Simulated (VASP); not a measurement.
# AgF in VASP: settings compared

Aim: see how the results for AgF move with the level of theory and the settings. Levels: PBE, r2SCAN. Tasks: single point.

Program: VASP 6.6.1. These are calculated values, not measurements. Logs are shortened: lines on timing, memory, paths and dates and some standing lists are left out, and cuts for length are marked.

## 1. The cell of the first run

It takes space group R3m (No. 160, trigonal). The conventional cell has a = 3.782 Å, b = 3.782 Å, c = 9.790 Å, α = 90.00°, β = 90.00°, γ = 120.00°. Ag (site symmetry 3m) has 4 F at 2.32 to 2.38 Å within 3.1 Å. F (site symmetry 3m) has 4 Ag at 2.32 to 2.38 Å within 3.1 Å.

## 2. Single point, PBE (strain along [111] +5.7%)

INCAR reads:

```
SYSTEM = AgF
  PREC = Accurate
  ENCUT = 600
  EDIFF = 1E-6
  ISMEAR = -1
  SIGMA = 0.02
  LREAL = .False.
  LASPH = .True.
  NELM = 120
  ALGO = Normal
  ISIF = 2
  LWAVE = .False.
  LCHARG = .False.
  GGA = PE
  NBANDS = 16
  GGA_COMPAT = .False.
```

KPOINTS reads:

```
regular mesh
0
Gamma
  8 8 8
  0 0 0
```

POSCAR reads:

```
AgF
1.0
    0.1012623385      2.7754438120      2.7754438120
    2.7754438120      0.1012623385      2.7754438120
    2.7754438120      2.7754438120      0.1012623385
Ag F
1 1
Direct
    0.0066787848      0.0066787848      0.0066787848
    0.2433212152      0.2433212152      0.2433212152
```

Potentials or basis: VASP PAW PBE potentials, release 64 (Ag, F).

Launch:

```
$ cat potpaw_PBE.64/Ag/POTCAR potpaw_PBE.64/F/POTCAR > POTCAR
$ mpirun -np 1 vasp_std > vasp.out
```

OUTCAR:

```text
SYSTEM = AgF
   PREC = Accurate
   ENCUT = 600
   EDIFF = 1E-6
   ISMEAR = -1
   LREAL = .False.
   LASPH = .True.
   NELM = 120
   ISIF = 2
   GGA = PE

 ion  position               nearest neighbor table
   1  0.007  0.007  0.007-   2 2.32   2 2.38   2 2.38   2 2.38
   2  0.243  0.243  0.243-   1 2.32   1 2.38   1 2.38   1 2.38

  LATTYP: Found a trigonal (rhomboedric) cell.
 ALAT       =     3.9263762897
 COS(alpha) =     0.5361282608

  Lattice vectors:

 A1 = (   0.1012623385,   2.7754438120,   2.7754438120)
 A2 = (   2.7754438120,   0.1012623385,   2.7754438120)
 A3 = (   2.7754438120,   2.7754438120,   0.1012623385)

Analysis of symmetry for initial positions (statically):
=====================================================================
 Subroutine PRICEL returns:
 Original cell was already a primitive cell.

 Routine SETGRP: Setting up the symmetry group for a
 trigonal (rhombohedral) supercell.

 Subroutine GETGRP returns: Found  6 space group operations
 (whereof  6 operations were pure point group operations)
 out of a pool of 12 trial point group operations.

The static configuration has the point symmetry C_3v.

Analysis of symmetry for dynamics (positions and initial velocities):
=====================================================================
 Subroutine PRICEL returns:
 Original cell was already a primitive cell.

 Routine SETGRP: Setting up the symmetry group for a
 trigonal (rhombohedral) supercell.

 Subroutine GETGRP returns: Found  6 space group operations
 (whereof  6 operations were pure point group operations)
 out of a pool of 12 trial point group operations.

The dynamic configuration has the point symmetry C_3v.

 Subroutine INISYM returns: Found  6 space group operations
 (whereof  6 operations are pure point group operations),
 and found     1 'primitive' translations

----------------------------------------------------------------------------------------

                                     Primitive cell

  volume of cell :      40.4199

  direct lattice vectors                    reciprocal lattice vectors
     0.101262338  2.775443812  2.775443812    -0.190322858  0.183623342  0.183623342
     2.775443812  0.101262338  2.775443812     0.183623342 -0.190322858  0.183623342
     2.775443812  2.775443812  0.101262338     0.183623342  0.183623342 -0.190322858

  length of vectors
     3.926376290  3.926376290  3.926376290     0.321959398  0.321959398  0.321959398

  position of ions in fractional coordinates (direct lattice)
     0.006678785  0.006678785  0.006678785
     0.243321215  0.243321215  0.243321215

  ion indices of the primitive-cell ions
   primitive index   ion index
                 1           1
                 2           2

----------------------------------------------------------------------------------------

 KPOINTS: regular mesh

Automatic generation of k-mesh.
 Grid dimensions read from file:
 generate k-points for:    8    8    8

 Generating k-lattice:

  Cartesian coordinates                     Fractional coordinates (reciprocal lattice)
    -0.023790357  0.022952918  0.022952918     0.125000000  0.000000000 -0.000000000
     0.022952918 -0.023790357  0.022952918     0.000000000  0.125000000 -0.000000000
     0.022952918  0.022952918 -0.023790357     0.000000000  0.000000000  0.125000000

  Length of vectors
     0.040244925  0.040244925  0.040244925

  Shift w.r.t. Gamma in fractional coordinates (k-lattice)
     0.000000000  0.000000000  0.000000000

 Subroutine IBZKPT returns following result:
 ===========================================

 Found     65 irreducible k-points:

 Following reciprocal coordinates:
            Coordinates               Weight
  0.000000  0.000000  0.000000      1.000000
  0.125000  0.000000  0.000000      6.000000
  0.250000  0.000000  0.000000      6.000000
  0.375000  0.000000  0.000000      6.000000
  0.500000  0.000000  0.000000      3.000000
  0.125000  0.125000 -0.000000      6.000000
[... 16 lines left out ...]
  0.250000  0.125000  0.125000      6.000000
  0.375000  0.125000  0.125000      6.000000
 [... further k-points ...]
   k-points           NKPTS =     65   k-points in BZ     NKDIM =     65   number of bands    NBANDS=     16
   number of dos      NEDOS =    301   number of ions     NIONS =      2
   total plane-waves  NPLWV =  32768
   dimension x,y,z NGX =    32 NGY =   32 NGZ =   32
   dimension x,y,z NGXF=    64 NGYF=   64 NGZF=   64
   ions per type =               1   1
   NGX,Y,Z   is equivalent  to a cutoff of  13.55, 13.55, 13.55 a.u.
   NGXF,Y,Z  is equivalent  to a cutoff of  27.10, 27.10, 27.10 a.u.
 SYSTEM =  AgF
   PREC   = accura    normal or accurate (medium, high low for compatibility)
   ISTART =      0    job   : 0-new  1-cont  2-samecut
   ICHARG =      2    charge: 1-file 2-atom 10-const
   ISPIN  =      1    spin polarized calculation?
   LNONCOLLINEAR =      F non collinear calculations
   LSORBIT =      F    spin-orbit coupling
   LASPH  =      T    aspherical Exc in radial PAW
   ENCUT  =  600.0 eV  44.10 Ry    6.64 a.u.   7.84  7.84  7.84*2*pi/ulx,y,z
   NELM   =    120;   NELMIN=  2; NELMDL= -5     # of ELM steps
   EDIFF  = 0.1E-05   stopping-criterion for ELM
   LREAL  =      F    real-space projection
   EDIFFG = 0.1E-04   stopping-criterion for IOM
   NSW    =      0    number of steps for IOM
   IBRION =     -1    ionic relax: 0-MD 1-quasi-New 2-CG
   NFREE  =      0    steps in history (QN), initial steepest desc. (CG)
   ISIF   =      2    stress and relaxation
   ISYM   =      2    0-nonsym 1-usesym 2-fastsym
   POTIM  = 0.5000    time-step for ionic-motion
   TEBEG  =    0.0;   TEEND  =   0.0 temperature during run
   PSTRESS=    0.0 pullay stress
   NELECT =      18.0000    total number of electrons
   NUPDOWN=      -1.0000    fix difference up-down
   EMIN   =  10.00;   EMAX   =-10.00  energy-range for DOS
   EFERMI =   0.00;   METHOD = LEGACY
   ISMEAR =    -1;   SIGMA  =   0.02  broadening in eV -4-tet -1-fermi 0-gaus
   EFERMI_NEDOS =   21; number of points for ismear=-14 and -15
   IALGO  =     38    algorithm
   IMIX   =      4    mixing-type and parameters
     AMIX     =   0.40;   BMIX     =  1.00
     AMIX_MAG =   1.60;   BMIX_MAG =  1.00
  volume/ion in A,a.u.               =      20.21       136.38
  Fermi-wavevector in a.u.,A,eV,Ry     =   1.250165  2.362468 21.264702  1.562911
  Thomas-Fermi vector in A             =   2.384171
   LORBIT       =      0    0 simple, 1 ext, 2 COOP (PROOUT), +10 PAW based schemes
   GGA     = PE    functional components
   LHFCALC =     F    Hartree Fock is set to
   AEXX    =    0.0000 exact exchange contribution
   IVDW    =     0    specifies the selected vdW correction
   LEPSILON=     F    determine dielectric tensor
   LRPA    =     F    only Hartree local field effects (RPA)
 non-spin polarized calculation
  energy-cutoff  :      600.00
  volume of cell :       40.42
 maximum number of plane-waves:      1376
   NGX = 15   NGY = 15   NGZ = 15

 number of electron      18.0000002 magnetization

 Free energy of the ion-electron system (eV)
  ---------------------------------------------------
  ext. energy  EPLUGINS =         0.00000000
  ---------------------------------------------------
  free energy    TOTEN  =        -6.30437442 eV

  energy without entropy =       -6.30437091  energy(sigma->0) =       -6.30437266

 E-fermi :   0.8837     XC(G=0):  -8.7749

 val. band max:        0.7190725353   @ k =   0.0000   0.0000   0.0000
 cond. band min:       1.0022739906   @ k =   0.0000   0.0000   0.0000
 fundamental gap:      0.2832014553
 Fermi energy:         0.8837405136

 k-point     1 :       0.0000    0.0000    0.0000
  band No.  band energies     occupation
      1     -20.8725      2.00000
      2      -3.3884      2.00000
      3      -3.1231      2.00000
      4      -3.1231      2.00000
      5      -0.5544      2.00000
      6      -0.5544      2.00000
[... 8 lines left out ...]
     15      18.2625      0.00000
     16      18.5121      0.00000

 k-point     2 :       0.1250    0.0000    0.0000
  band No.  band energies     occupation
      1     -20.8648      2.00000
      2      -3.3674      2.00000
      3      -3.1588      2.00000
      4      -3.1070      2.00000
      5      -0.5692      2.00000
      6      -0.5553      2.00000
[... 8 lines left out ...]
     15      17.5808      0.00000
     16      18.2413      0.00000

 k-point     3 :       0.2500    0.0000    0.0000
  band No.  band energies     occupation
      1     -20.8462      2.00000
      2      -3.3337      2.00000
      3      -3.1630      2.00000
      4      -3.0737      2.00000
      5      -0.5838      2.00000
      6      -0.5287      2.00000
[... 8 lines left out ...]
     15      17.3273      0.00000
     16      18.0490      0.00000

 k-point     4 :       0.3750    0.0000    0.0000
  band No.  band energies     occupation
      1     -20.8277      2.00000
      2      -3.2761      2.00000
      3      -3.1109      2.00000
      4      -3.0493      2.00000
      5      -0.5576      2.00000
      6      -0.4525      2.00000
[... 8 lines left out ...]
     15      17.2683      0.00000
     16      18.1795      0.00000
[... 324 lines left out ...]
 k-point    22 :       0.1250    0.1250    0.1250
  band No.  band energies     occupation
      1     -20.8654      2.00000
      2      -3.4164      2.00000
      3      -3.0886      2.00000
      4      -3.0886      2.00000
      5      -0.5620      2.00000
      6      -0.5620      2.00000
[... 8 lines left out ...]
     15      18.2601      0.00000
     16      18.2601      0.00000

 k-point    23 :       0.2500    0.1250    0.1250
  band No.  band energies     occupation
      1     -20.8544      2.00000
      2      -3.4074      2.00000
      3      -3.0702      2.00000
      4      -3.0677      2.00000
      5      -0.5914      2.00000
      6      -0.5451      2.00000
[... 8 lines left out ...]
     15      17.2824      0.00000
     16      18.9175      0.00000

 k-point    24 :       0.3750    0.1250    0.1250
  band No.  band energies     occupation
      1     -20.8359      2.00000
      2      -3.3402      2.00000
      3      -3.0541      2.00000
      4      -3.0352      2.00000
      5      -0.5670      2.00000
      6      -0.5324      2.00000
[... 8 lines left out ...]
     15      17.5208      0.00000
     16      18.4722      0.00000

 [... further k-points ...]
[... 5 lines left out ...]
  --------------------------------------------------------------------------------------
  -------------------------------------------------------------------------------------
  Total       -0.0408094     -0.0408094     -0.0408094      0.0286177      0.0286177      0.0286177
  in kB       -1.6176172     -1.6176172     -1.6176172      1.1343574      1.1343574      1.1343574
  external PRESSURE =      -1.6176172 kB  Pullay stress =       0.0000000 kB

 VOLUME and BASIS-vectors are now :
 -----------------------------------------------------------------------------
  energy-cutoff  :      600.00
  volume of cell :       40.42
      direct lattice vectors                 reciprocal lattice vectors
     0.101262338  2.775443812  2.775443812    -0.190322858  0.183623342  0.183623342
     2.775443812  0.101262338  2.775443812     0.183623342 -0.190322858  0.183623342
     2.775443812  2.775443812  0.101262338     0.183623342  0.183623342 -0.190322858

 POSITION                                       TOTAL-FORCE (eV/Angst)
 -----------------------------------------------------------------------------------
      0.03775      0.03775      0.03775         0.012485      0.012485      0.012485
      1.37529      1.37529      1.37529        -0.012485     -0.012485     -0.012485
 -----------------------------------------------------------------------------------
    total drift:                                0.000129      0.000129      0.000129

  FREE ENERGIE OF THE ION-ELECTRON SYSTEM (eV)
  ---------------------------------------------------
  free  energy   TOTEN  =        -6.3043744199 eV

  energy  without entropy=       -6.3043709060  energy(sigma->0) =       -6.30437266
```

Wall time 57 s (1 thread of Intel Xeon 8259CL, shared host); peak memory 0.21 GiB.

What came out:

| Quantity | Value |
| --- | --- |
| Free energy | -6.3044 eV |
| Pressure | -0.2 GPa |
| Largest force | 0.022 eV/Å |
| Band gap on the k mesh | 0.28 eV |

Forces on the atoms (eV/Å):
```
Ag   0.012  0.012  0.012
F   -0.012 -0.012 -0.012
```

Levels at points of the mesh, in eV from the valence-band top:
```tsv
k point	band 7	band 8	band 9	band 10	band 11	band 12
(0.00, 0.00, 0.00)	-0.05	-0.05	0.00	0.28	12.21	13.17
(0.50, 0.00, 0.00)	-1.12	-0.33	-0.23	4.49	5.62	12.19
(0.50, 0.50, 0.00)	-1.01	-0.70	-0.61	5.67	6.27	10.58
(0.50, 0.50, 0.50)	-1.19	-0.48	-0.48	4.23	5.48	12.98
```

Caveat: the cell differs from its parent crystal (strain along [111] +5.7%).

## 3. Single point, r2SCAN (biaxial xy strain -2.8%)

POSCAR reads:

```
AgF
1.0
    0.0000000000      2.6006414830      2.6741814736
    2.6006414830      0.0000000000      2.6741814736
    2.6006414830      2.6006414830      0.0000000000
Ag F
1 1
Direct
    0.0000000000      0.0000000000      0.0000000000
    0.2500000000      0.2500000000      0.2500000000
```

INCAR.step1 reads:

```
SYSTEM = AgF
PREC     = Accurate       ! precision mode
ENCUT    = 660            ! plane-wave cutoff, eV
ISMEAR   = -1             ! smearing method
SIGMA    = 0.02           ! smearing width, eV
LREAL    = .FALSE.        ! projectors in reciprocal space
LASPH    = .TRUE.         ! aspherical terms in the spheres
NELM     = 120            ! most SCF steps
NBANDS   = 16             ! bands
GGA      = PE             ! functional
ALGO     = Normal         ! electronic algorithm
EDIFF    = 1E-5           ! SCF threshold, eV
LWAVE    = .TRUE.         ! write WAVECAR
LCHARG   = .FALSE.        ! write CHGCAR
GGA_COMPAT= .FALSE.
```

INCAR.step2 reads:

```
SYSTEM = AgF
PREC     = Accurate       ! precision mode
ENCUT    = 660            ! plane-wave cutoff, eV
EDIFF    = 1E-6           ! SCF threshold, eV
ISMEAR   = -1             ! smearing method
SIGMA    = 0.02           ! smearing width, eV
LREAL    = .FALSE.        ! projectors in reciprocal space
LASPH    = .TRUE.         ! aspherical terms in the spheres
NELM     = 120            ! most SCF steps
ALGO     = Normal         ! electronic algorithm
ISIF     = 2              ! what is computed and relaxed
LWAVE    = .FALSE.        ! write WAVECAR
LCHARG   = .TRUE.         ! write CHGCAR
METAGGA  = R2SCAN         ! meta-GGA
LMIXTAU  = .TRUE.       
LELF     = .TRUE.         ! ELF
LVHAR    = .TRUE.       
NBANDS   = 16             ! bands
ISTART   = 1            
GGA_COMPAT= .FALSE.
```

KPOINTS reads:

```
Automatic mesh
0
G
  8 8 8
  0 0 0
```

Potentials or basis: VASP PAW PBE potentials, release 64 (Ag, F).

Launch:

```
$ cat potpaw_PBE.64/Ag/POTCAR potpaw_PBE.64/F/POTCAR > POTCAR
$ cp INCAR.step1 INCAR
$ mpirun -np 1 vasp_std > vasp.out
$ cp INCAR.step2 INCAR
$ mpirun -np 1 vasp_std > vasp.out
```

Wall time 2.4 min (1 thread of Intel Xeon 8259CL, shared host); peak memory 0.22 GiB.

The run converged. Its results:

* Free energy: -26.4301 eV
* Pressure: 3.1 GPa
* Band gap on the k mesh: 0.15 eV

Stress tensor (GPa, compression positive):
```
2.99 0.00 0.00
0.00 2.99 0.00
0.00 0.00 3.40
```

Levels at points of the mesh, in eV from the valence-band top:
```
           k point  band 5  band 6  band 7  band 8  band 9  band 10  band 11  band 12  band 13  band 14
(0.00, 0.00, 0.00)   -1.51   -1.47   -0.06    0.00    0.00     0.15    13.99    13.99    14.03    17.67
(0.50, 0.00, 0.00)   -1.50   -1.40   -1.37   -0.42   -0.40     5.00     5.79    13.42    13.81    15.29
(0.50, 0.50, 0.00)   -1.77   -1.27   -1.27   -0.80   -0.80     5.98     6.96    11.59    12.22    12.22
(0.50, 0.00, 0.50)   -1.72   -1.29   -1.19   -0.81   -0.75     6.07     7.33    11.29    11.81    12.09
```

Caveat: the cell differs from its parent crystal (biaxial xy strain -2.8%); the cell stands under pressure; the PAW data sets were made with another functional, which shifts forces and pressure a little.

[end of part 1 of 2]
